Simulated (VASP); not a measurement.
# TeAs (Pm-3m) in VASP: a series of runs, part 2 of 2

VASP 6.6.1. Earlier steps stand in the parts before.

## 3. Single point, PBE

This run uses another cell than the first one, of 24.00 Å³/atom.

INCAR reads:

```
SYSTEM = TeAs
ALGO     = Normal         ! electronic algorithm
EDIFF    = 1E-6           ! SCF threshold, eV
ENCUT    = 500            ! plane-wave cutoff, eV
GGA      = PE             ! functional
GGA_COMPAT= .False.      
ISIF     = 2              ! what is computed and relaxed
ISMEAR   = 0              ! smearing method
LASPH    = .True.         ! aspherical terms in the spheres
LCHARG   = .False.        ! write CHGCAR
LREAL    = .False.        ! projectors in reciprocal space
LWAVE    = .False.        ! write WAVECAR
NBANDS   = 12             ! bands
NELM     = 120            ! most SCF steps
PREC     = Accurate       ! precision mode
SIGMA    = 0.1            ! smearing width, eV
```

KPOINTS reads:

```
k-points
0
Gamma
  4 4 4
  0 0 0
```

POSCAR reads:

```
TeAs
1.0
    3.6342369979      0.0000000000      0.0000000000
    0.0000000000      3.6342369979      0.0000000000
    0.0000000000      0.0000000000      3.6342369979
Te As
1 1
Direct
    0.0000000000      0.0000000000      0.0000000000
    0.5000000000      0.5000000000      0.5000000000
```

Potentials or basis: VASP PAW PBE potentials, release 64 (Te, As).

Command:

```sh
$ cat potpaw_PBE.64/Te/POTCAR potpaw_PBE.64/As/POTCAR > POTCAR
$ mpirun -np 1 vasp_std > vasp.out
```

OUTCAR:

```text
SYSTEM = TeAs
   EDIFF = 1E-6
   ENCUT = 500
   GGA = PE
   ISIF = 2
   ISMEAR = 0
   LASPH = .True.
   LREAL = .False.
   NELM = 120
   PREC = Accurate

 ion  position               nearest neighbor table
   1  0.000  0.000  0.000-   2 3.15   2 3.15   2 3.15   2 3.15   2 3.15   2 3.15   2 3.15   2 3.15

   2  0.500  0.500  0.500-   1 3.15   1 3.15   1 3.15   1 3.15   1 3.15   1 3.15   1 3.15   1 3.15

  LATTYP: Found a simple cubic cell.
 ALAT       =     3.6342369979

  Lattice vectors:

 A1 = (   3.6342369979,   0.0000000000,   0.0000000000)
 A2 = (   0.0000000000,   3.6342369979,   0.0000000000)
 A3 = (   0.0000000000,   0.0000000000,   3.6342369979)

Analysis of symmetry for initial positions (statically):
=====================================================================
 Subroutine PRICEL returns:
 Original cell was already a primitive cell.

 Routine SETGRP: Setting up the symmetry group for a
 simple cubic supercell.

 Subroutine GETGRP returns: Found 48 space group operations
 (whereof 48 operations were pure point group operations)
 out of a pool of 48 trial point group operations.

The static configuration has the point symmetry O_h .

Analysis of symmetry for dynamics (positions and initial velocities):
=====================================================================
 Subroutine PRICEL returns:
 Original cell was already a primitive cell.

 Routine SETGRP: Setting up the symmetry group for a
 simple cubic supercell.

 Subroutine GETGRP returns: Found 48 space group operations
 (whereof 48 operations were pure point group operations)
 out of a pool of 48 trial point group operations.

The dynamic configuration has the point symmetry O_h .

 Subroutine INISYM returns: Found 48 space group operations
 (whereof 48 operations are pure point group operations),
 and found     1 'primitive' translations

----------------------------------------------------------------------------------------

                                     Primitive cell

  volume of cell :      47.9998

[... 102 lines left out ...]
   LEPSILON=     F    determine dielectric tensor
   LRPA    =     F    only Hartree local field effects (RPA)
 non-spin polarized calculation
 Gauss-broadening in eV      SIGMA  =   0.10
  energy-cutoff  :      500.00
  volume of cell :       48.00
 maximum number of plane-waves:      1234
 NGX is ok and might be reduce to    28
   NGX = 13   NGY = 13   NGZ = 13

 number of electron      10.9999997 magnetization

 Free energy of the ion-electron system (eV)
  ---------------------------------------------------
  ext. energy  EPLUGINS =         0.00000000
  ---------------------------------------------------
  free energy    TOTEN  =        -6.90033791 eV

  energy without entropy =       -6.88534482  energy(sigma->0) =       -6.89284137

 E-fermi :   7.3139     XC(G=0): -10.3360

 val. band max:        7.2645429515   @ k =   0.5000   0.5000   0.2500
 cond. band min:       7.3674196823   @ k =   0.5000   0.0000   0.0000
 fundamental gap:      0.1028767309
 Fermi energy:         7.3139014720

 k-point     1 :       0.0000    0.0000    0.0000
  band No.  band energies     occupation
      1      -7.0800      2.00000
      2      -0.6431      2.00000
      3       4.5986      2.00000
      4       4.5986      2.00000
      5       4.5986      2.00000
      6      10.4634      0.00000
      7      10.4634      0.00000
      8      11.3556      0.00000
      9      11.3556      0.00000
     10      11.3556      0.00000
     11      18.3812      0.00000
     12      18.3812      0.00000
[... 121 lines left out ...]
 k-point    10 :       0.5000    0.5000    0.5000
  band No.  band energies     occupation
      1      -2.7845      2.00000
      2      -2.3270      2.00000
      3       3.6031      2.00000
      4       3.6031      2.00000
      5       3.6031      2.00000
      6       4.2909      2.00000
      7       4.2909      2.00000
      8       4.2909      2.00000
      9      21.1254      0.00000
     10      21.1254      0.00000
     11      21.1254      0.00000
     12      22.8144      0.00000

------------------------ aborting loop because EDIFF is reached ----------------------------------------

  FORCE on cell =-STRESS in cart. coord.  units (eV):
  Direction    XX          YY          ZZ          XY          YZ          ZX
  --------------------------------------------------------------------------------------
  -------------------------------------------------------------------------------------
  Total       -0.0545161     -0.0545161     -0.0545161      0.0000000      0.0000000     -0.0000000
  in kB       -1.8196823     -1.8196823     -1.8196823      0.0000000      0.0000000     -0.0000000
  external PRESSURE =      -1.8196823 kB  Pullay stress =       0.0000000 kB

 VOLUME and BASIS-vectors are now :
 -----------------------------------------------------------------------------
  energy-cutoff  :      500.00
  volume of cell :       48.00
      direct lattice vectors                 reciprocal lattice vectors
     3.634236998  0.000000000  0.000000000     0.275160921  0.000000000  0.000000000
     0.000000000  3.634236998  0.000000000     0.000000000  0.275160921  0.000000000
     0.000000000  0.000000000  3.634236998     0.000000000  0.000000000  0.275160921

 POSITION                                       TOTAL-FORCE (eV/Angst)
 -----------------------------------------------------------------------------------
      0.00000      0.00000      0.00000         0.000000      0.000000      0.000000
      1.81712      1.81712      1.81712         0.000000      0.000000      0.000000
 -----------------------------------------------------------------------------------
    total drift:                                0.000000      0.000000      0.000000

  FREE ENERGIE OF THE ION-ELECTRON SYSTEM (eV)
  ---------------------------------------------------
  free  energy   TOTEN  =        -6.9003379133 eV

  energy  without entropy=       -6.8853448248  energy(sigma->0) =       -6.89284137
```

OSZICAR:

```text
N       E                     dE             d eps       ncg     rms          rms(c)
DAV:   1     0.290261396825E+02    0.29026E+02   -0.38648E+03   240   0.673E+02
DAV:   2    -0.550785222936E+01   -0.34534E+02   -0.33412E+02   344   0.113E+02
DAV:   3    -0.690664757084E+01   -0.13988E+01   -0.13858E+01   300   0.212E+01
DAV:   4    -0.691643693173E+01   -0.97894E-02   -0.97878E-02   264   0.228E+00
DAV:   5    -0.691652932396E+01   -0.92392E-04   -0.92392E-04   292   0.228E-01    0.847E+00
DAV:   6    -0.690118176152E+01    0.15348E-01   -0.62993E-02   264   0.872E-01    0.524E+00
DAV:   7    -0.690029203621E+01    0.88973E-03   -0.11505E-02   264   0.619E-01    0.104E+00
DAV:   8    -0.690038416463E+01   -0.92128E-04   -0.94243E-04   280   0.154E-01    0.204E-01
DAV:   9    -0.690034417039E+01    0.39994E-04   -0.17951E-04   264   0.675E-02    0.222E-02
DAV:  10    -0.690033869047E+01    0.54799E-05   -0.17501E-05   272   0.184E-02    0.983E-03
DAV:  11    -0.690033791327E+01    0.77720E-06   -0.94879E-07   156   0.643E-03
   1 F= -.69003379E+01 E0= -.68928414E+01  d E =-.149931E-01
```

stdout:

```text
POSCAR found type information on POSCAR TeAs
 POSCAR found :  2 types and       2 ions
 scaLAPACK will be used
 LDA part: xc-table for (Slater+PW92), standard interpolation
 POSCAR, INCAR and KPOINTS ok, starting setup
 FFT: planning ... GRIDC
 FFT: planning ... GRID_SOFT
 FFT: planning ... GRID
 WAVECAR not read
 entering main loop
```

It took 7.7 s on 1 thread of Intel Xeon 8481C, shared host; peak memory 0.15 GiB.

What came out:

```
Free energy            : -6.9003 eV
Pressure               : -0.2 GPa
Band gap on the k mesh : zero (an odd number of electrons rules out a gap without spin polarisation)
```

Levels at points of the mesh, in eV from the Fermi level:
```csv
k point,band 3,band 4,band 5,band 6,band 7,band 8
"(0.00, 0.00, 0.00)",-2.72,-2.72,-2.72,3.15,3.15,4.04
"(0.50, 0.00, 0.00)",-1.79,-0.85,-0.30,-0.30,0.05,0.05
"(0.50, 0.50, 0.00)",-6.21,-6.21,0.64,0.82,2.84,2.84
"(0.50, 0.50, 0.50)",-3.71,-3.71,-3.71,-3.02,-3.02,-3.02
```

Caveat: the k points lie up to 0.43 Å⁻¹ apart, too coarse for converged energies and pressures of a metal; spin-orbit coupling is left out, which moves the levels of the heavy elements; an odd number of electrons without spin polarisation forces a metal; a magnetic or distorted state may lie lower.

## 4. Single point, PBE

This run uses another cell than the first one, of 23.56 Å³/atom.

INCAR reads:

```
SYSTEM = TeAs
ALGO = Normal
EDIFF = 1E-6
ENCUT = 500
GGA = PE
GGA_COMPAT = .False.
ISIF = 2
ISMEAR = 0
LASPH = .True.
LCHARG = .False.
LREAL = .False.
LWAVE = .False.
NBANDS = 12
NELM = 120
PREC = Accurate
SIGMA = 0.1
```

KPOINTS reads:

```
k-points
0
Gamma
  16 16 16
  0 0 0
```

POSCAR reads:

```
TeAs
1.0
    3.6116625678      0.0000000000      0.0000000000
    0.0000000000      3.6116625678      0.0000000000
    0.0000000000      0.0000000000      3.6116625678
Te As
1 1
Direct
    0.0000000000      0.0000000000      0.0000000000
    0.5000000000      0.5000000000      0.5000000000
```

Command:

```sh
$ cat potpaw_PBE.64/Te/POTCAR potpaw_PBE.64/As/POTCAR > POTCAR
$ mpirun -np 1 vasp_std > vasp.out
```

It took 50 s on 1 thread of Intel Xeon 8481C, shared host; peak memory 0.23 GiB.

Results (log left out):

| Quantity | Value |
| --- | --- |
| Free energy | -6.9849 eV |
| Pressure | -0.1 GPa |
| Band gap on the k mesh | zero (an odd number of electrons rules out a gap without spin polarisation) |

Levels at points of the mesh, in eV from the Fermi level:
```csv
k point,band 2,band 3,band 4,band 5,band 6,band 7,band 8,band 9
"(0.00, 0.00, 0.00)",-7.82,-2.69,-2.69,-2.69,3.18,3.18,4.24,4.24
"(0.50, 0.00, 0.00)",-11.61,-1.67,-0.75,-0.19,-0.19,0.10,0.10,5.72
"(0.50, 0.50, 0.00)",-10.36,-6.26,-6.26,0.78,0.89,2.98,2.98,6.18
"(0.50, 0.50, 0.50)",-9.60,-3.70,-3.70,-3.70,-3.04,-3.04,-3.04,14.08
```

Caveat: spin-orbit coupling is left out, which moves the levels of the heavy elements; an odd number of electrons without spin polarisation forces a metal; a magnetic or distorted state may lie lower.

## 5. The runs side by side

```csv
task,cell,k mesh,gap on the mesh (eV),pressure (GPa)
relaxation of cell and atoms,"relaxed from a = 3.890 Å, 2 atoms",4 × 4 × 4,none,0.0
single point,"a = 3.634 Å, 2 atoms",4 × 4 × 4,none,-0.2
single point,"a = 3.612 Å, 2 atoms",16 × 16 × 16,none,-0.1
```

Alike in all rows: level PBE; potentials or basis VASP PAW PBE potentials, release 64 (Te, As); no spin polarisation; cutoff (eV) 500; smearing gaussian 0.1 eV.

Caveats: some runs use coarse meshes; spin-orbit coupling is left out, which moves the levels of the heavy elements; an odd number of electrons without spin polarisation forces a metal; a magnetic or distorted state may lie lower; the volume moved by over 15 % at a fixed basis, so the end points are rough (at least some runs).

Absolute energies hang on the potentials; compare differences alone.

The gap in the log of VASP goes by the Fermi energy; the results here count the filled bands.